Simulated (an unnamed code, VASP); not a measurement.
**Cs3AsAu: VASP beside the unnamed code**

File INCAR:

```
PREC = Accurate
ENCUT = 600
EDIFF = 1E-6
ISMEAR = 0
SIGMA = 0.1
LREAL = False
LASPH = True
NELM = 100
ALGO = Normal
ISIF = 3
LWAVE = False
LCHARG = False
GGA = PE
IBRION = 2
NSW = 90
EDIFFG = -0.04
```

File KPOINTS:

```
regular mesh
0
Gamma
  4 4 4
```

POSCAR

```
Cs3AsAu
1.0
    6.0679754800      0.0000000000      0.0000000000
    0.0000000000      6.0679754800      0.0000000000
    0.0000000000      0.0000000000      6.0679754800
Cs As Au
3 1 1
Direct
    0.5000000000      0.0000000000      0.0000000000
    0.0000000000      0.5000000000      0.0000000000
    0.0000000000      0.0000000000      0.5000000000
    0.0000000000      0.0000000000      0.0000000000
    0.5000000000      0.5000000000      0.5000000000
```

Input for the unnamed code:

```yaml
crystal:
  lattice:
    - [6.06797548, 0.0, 0.0]
    - [0.0, 6.06797548, 0.0]
    - [0.0, 0.0, 6.06797548]
  atoms:
    - { symbol: Cs, position: [0.5, 0.0, 0.0] }
    - { symbol: Cs, position: [0.0, 0.5, 0.0] }
    - { symbol: Cs, position: [0.0, 0.0, 0.5] }
    - { symbol: As, position: [0.0, 0.0, 0.0] }
    - { symbol: Au, position: [0.5, 0.5, 0.5] }
basis:
  ecutwfc: 420
kpoints:
  mp_grid: { grid: [4, 4, 4] }
hamiltonian:
  xc: pbe
scf:
  occupations: { method: gaussian, width: 0.1 }
  lower_state_search: "off"
output:
  forces: true
  stress: true
  eigenvalues: true
relax:
  adjacent_minimum: "off"
  f_tol: 0.04
  max_steps: 70
  cell: { stress_tol: 0.4 }
```

Alike in both runs: task relaxation of cell and atoms; functional PBE; k mesh 4 × 4 × 4; occupations gaussian, width 0.1 eV; no spin polarisation.

```csv
,VASP,unnamed code
version,VASP 6.6.1,unnamed code
potentials or method,"VASP PAW PBE potentials, release 64 (Cs_sv, As, Au)","scalar-relativistic, plane waves, PAW"
plane-wave cutoff (eV),600,420
valence electrons in the cell,43,61
```

The unnamed code gave:

```
gap on the k mesh at the Fermi level, each at its own relaxed structure (eV) : none
relaxed volume (Å³/atom)                                                     : 62.68
relaxed cell length with the largest relative difference (Å)                 : 6.793
energy change over the relaxation (meV/atom)                                 : -267
```

Problem. Which values does VASP return?

Solution. gap on the k mesh at the Fermi level, each at its own relaxed structure (eV): none; relaxed volume (Å³/atom): 64.83; relaxed cell length with the largest relative difference (Å): 6.869; energy change over the relaxation (meV/atom): -278.

A gap of «none» marks a metal or a gap that the smearing closes. The two sets of potentials don't hold the same shells in valence.

Caveats: the volume moved by over 15 % (VASP). The runs have no spin-orbit coupling, so splittings on Au, Cs are missing.

Time and hardware:

- unnamed code: 39 s of wall time on 1 thread of an Intel Xeon Platinum 8488C (Sapphire Rapids), started by `dft run input.yaml --threads 1 --pin off --max-ram 2048MiB --backend cpu --events-out ev --progress --plain --runs-dir out`.

Each time is that of a single run on a shared host, so it is rough. The unnamed code's time covers its whole relaxation, of 5 steps. The unnamed code was a development build. These times show the scale of the cost.
